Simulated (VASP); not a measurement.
## CmPd3 under changes of volume

One of the cells (18.186 Å³/atom); the others are scaled copies at fixed shape and fractional positions:

```
Cm Pd
1.0
     4.17446    0.00000    0.00000
     0.00000    4.17446    0.00000
     0.00000    0.00000    4.17446
Cm Pd
1 3
Direct
  0.00000 0.00000 0.00000
  0.50000 0.50000 0.00000
  0.50000 0.00000 0.50000
  0.00000 0.50000 0.50000
```

```yaml
Program: VASP 6.6.1
Functional: PBE
Potentials_or_basis: VASP PAW PBE potentials, release 64 (Cm, Pd)
Cutoff: 520 eV
k_mesh: 7 × 7 × 7
Occupations: fermi-dirac, width 0.05 eV
Spin: collinear spin, ferromagnetic start
Starting_moments: "[7.0, 0.0, 0.0, 0.0] μB"
```

```csv
volume (Å³/atom),energy over the lowest point (meV/atom),pressure (GPa),moment (μB per cell)
17.116,119.48,3.9,1.16
17.473,?,?,?
18.186,121.17,-4.1,1.17
18.543,0.00,-5.0,0.91
18.899,147.85,-7.9,1.17
```

Problem. What does the run at 17.473 Å³/atom give?

Solution. Energy over the lowest point 114.02 meV/atom; pressure 0.9 GPa; moment 1.16 μB per cell.

The energies don't lie on one smooth curve, so no fit is given. The run at 18.543 Å³/atom lies farthest off; its moment of 0.91 μB against 1.16 to 1.17 μB shows that it ended in another magnetic state.

Energies are extrapolated to zero smearing.

Caveats: the magnetic or orbital state may not be the lowest; the moment fell far below its start of 7 μB, so a state of higher moment may lie lower in energy.

Timing: 5 timed runs behind this (PBE equation of state; inputs of 4 atoms) needed 2.2 to 4.1 min of wall time each (median 2.8 min), on one MPI rank of Intel Xeon Platinum 8488C (Sapphire Rapids). Launch command: `mpirun -np 1 vasp_std > vasp.out`. The hosts were shared with other jobs, which can slow a run.
